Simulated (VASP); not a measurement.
A VASP 6.6.1 single-point calculation on SiC

INCAR

```
LASPH = .TRUE.
PREC = Accurate
ENCUT = 520
ICHARG = 11
NSW = 0
LWAVE = .FALSE.
NELM = 100
NBANDS = 11
IBRION = -1
ISMEAR = -1
ISIF = 2
LREAL = .FALSE.
LCHARG = .FALSE.
SIGMA = 0.02
EDIFF = 1E-7
GGA = PE
```

KPOINTS

```
KPOINTS created by Atomic Simulation Environment
0
Gamma
10 10 10
0 0 0
```

POSCAR

```
Si C
 1.0000000000000000
     0.0000000000000000    2.1780523510378273    2.1780523510378273
     2.1780523510378273    0.0000000000000000    2.1780523510378273
     2.1780523510378273    2.1780523510378273    0.0000000000000000
 Si  C
   1   1
Cartesian
  0.0000000000000000  0.0000000000000000 -0.0000000000000000
  1.0890261755189137  1.0890261755189137  1.0890261755189137
```

The recommended PBE PAW datasets give the neutral cell 8 valence electrons.

Command

```
mpirun -np 1 vasp_std
```

Standard output (part)

```
POSCAR found type information on POSCAR SiC
 POSCAR found :  2 types and       2 ions
 LDA part: xc-table for (Slater+PW92), standard interpolation
 WARNING: stress and forces are not correct
 POSCAR, INCAR and KPOINTS ok, starting setup
 WAVECAR not read
 WARNING: CHGCAR is incomplete
|     EEEEEEE  RRRRRR   RRRRRR   OOOOOOO  RRRRRR      ###     ###     ###     |
|     E        R     R  R     R  O     O  R     R     ###     ###     ###     |
|     E        R     R  R     R  O     O  R     R     ###     ###     ###     |
|     EEEEE    RRRRRR   RRRRRR   O     O  RRRRRR       #       #       #      |
|     E        R    R   R    R   O     O  R    R      ###     ###     ###     |
|     EEEEEEE  R     R  R     R  OOOOOOO  R     R     ###     ###     ###     |
|     ERROR: charge density could not be read from file CHGCAR for            |
|     ICHARG>10                                                               |
|       ---->  I REFUSE TO CONTINUE WITH THIS SICK JOB ... BYE!!! <----       |
```

VASP stopped before the first electronic step.

Question: Find the fault in these files.

Answer: Density file missing or never updated. VASP stopped before the first electronic step.

The VASP run behind this (2 atoms in its input) lasted 1 s of wall time on one MPI rank of Intel Xeon Platinum 8488C. The host was shared with other jobs, which can slow a run.
